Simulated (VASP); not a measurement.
Output of a VASP run:

### OSZICAR
```
       N       E                     dE             d eps       ncg     rms          rms(c)
DAV:   1     0.520401386526E+02    0.52040E+02   -0.60118E+03  8216   0.934E+02
DAV:   2    -0.155717507457E+02   -0.67612E+02   -0.61931E+02  7704   0.190E+02
DAV:   3    -0.167731279339E+02   -0.12014E+01   -0.11940E+01  9456   0.338E+01
DAV:   4    -0.167884569254E+02   -0.15329E-01   -0.15327E-01 10248   0.298E+00
DAV:   5    -0.167886446084E+02   -0.18768E-03   -0.18768E-03  9728   0.287E-01    0.159E+01
DAV:   6    -0.156198082242E+02    0.11688E+01   -0.95975E+00  8072   0.592E+01    0.746E+00
DAV:   7    -0.154726745439E+02    0.14713E+00   -0.87826E-01  8928   0.173E+01    0.479E+00
DAV:   8    -0.155177664944E+02   -0.45092E-01   -0.47735E-01 10432   0.149E+01    0.442E+00
DAV:   9    -0.154490117285E+02    0.68755E-01   -0.33625E-01 10000   0.128E+01    0.209E+00
DAV:  10    -0.154361821926E+02    0.12830E-01   -0.14399E-02 10896   0.217E+00    0.304E-01
DAV:  11    -0.154363060084E+02   -0.12382E-03   -0.64462E-04  9128   0.340E-01    0.880E-02
DAV:  12    -0.154363047935E+02    0.12149E-05   -0.91982E-05 10256   0.183E-01    0.428E-02
DAV:  13    -0.154363051819E+02   -0.38836E-06   -0.13717E-05 10056   0.519E-02    0.173E-02
DAV:  14    -0.154363065088E+02   -0.13269E-05   -0.42695E-06  6568   0.306E-02    0.119E-02
DAV:  15    -0.154363066438E+02   -0.13498E-06   -0.17121E-06  4528   0.243E-02
   1 F= -.15436307E+02 E0= -.15421639E+02  d E =-.293354E-01  mag=     4.4902
```

**OUTCAR**
```
------------------------ aborting loop because EDIFF is reached ----------------------------------------
  FORCE on cell =-STRESS in cart. coord.  units (eV):
  Direction    XX          YY          ZZ          XY          YZ          ZX
  --------------------------------------------------------------------------------------
  Total        0.0417208      0.0417208      0.0417208      0.0000000      0.0000000      0.0000000
  in kB        2.9211434      2.9211434      2.9211434      0.0000000      0.0000000      0.0000000
  external PRESSURE =       2.9211434 kB  Pullay stress =       0.0000000 kB
  volume of cell :       22.88
      direct lattice vectors                 reciprocal lattice vectors
     2.839030000  0.000000000  0.000000000     0.352232981  0.000000000  0.000000000
     0.000000000  2.839030000  0.000000000     0.000000000  0.352232981  0.000000000
     0.000000000  0.000000000  2.839030000     0.000000000  0.000000000  0.352232981
  FREE ENERGIE OF THE ION-ELECTRON SYSTEM (eV)
  ---------------------------------------------------
  free  energy   TOTEN  =       -15.4363066438 eV

  energy  without entropy=      -15.4069712858  energy(sigma->0) =      -15.42163896

 total charge

# of ion       s       p       d       tot
------------------------------------------
    1        0.476   0.532   6.151   7.158
    2        0.486   0.514   7.234   8.235
--------------------------------------------------
tot          0.962   1.046  13.385  15.393

 magnetization (x)

# of ion       s       p       d       tot
------------------------------------------
    1        0.000  -0.046   2.803   2.758
    2       -0.011  -0.055   1.819   1.753
--------------------------------------------------
tot         -0.011  -0.101   4.622   4.510
```
(Selected blocks of OUTCAR.)

**POSCAR**
```
FeCo
1
    2.8390300000     0.0000000000     0.0000000000
    0.0000000000     2.8390300000     0.0000000000
    0.0000000000     0.0000000000     2.8390300000
Fe Co
1 1
Direct
  0.0000000000   0.0000000000   0.0000000000
  0.5000000000   0.5000000000   0.5000000000
```

### Question
Write an INCAR and KPOINTS that could have produced this output.

### Answer
This is not unique; one that fits is the input of the run itself, PBE GGA, plane waves, VASP's PBE PAW potentials (set 64).

File KPOINTS:
```
Automatic mesh
0
Gamma
15 15 15
0 0 0
```

### INCAR
```
SYSTEM  =  FeCo
PREC  =  Accurate; ENCUT  =  300; LREAL  =  .FALSE.
LASPH  =  .TRUE.
EDIFF  =  1E-6; NELM  =  100; ALGO  =  Normal
LMAXMIX  =  4
ISMEAR  =  0; SIGMA  =  0.2
GGA  =  PE
ISPIN  =  2
ISIF  =  2
LWAVE  =  .FALSE.; LCHARG  =  .FALSE.; LORBIT  =  11
```

POTCAR, in this order: Fe Co (PBE.64 set). Program: vasp_std. The INCAR's line for the spin-polarised start is left out here.

At this cut-off the stress carries a Pulay error, which pulls relaxed volumes low. The run has a spin-polarised start.

The structure comes from a computed database's FeCo entry (Pm-3m); how it stands against other phases isn't given here. The cell was not relaxed at this level.
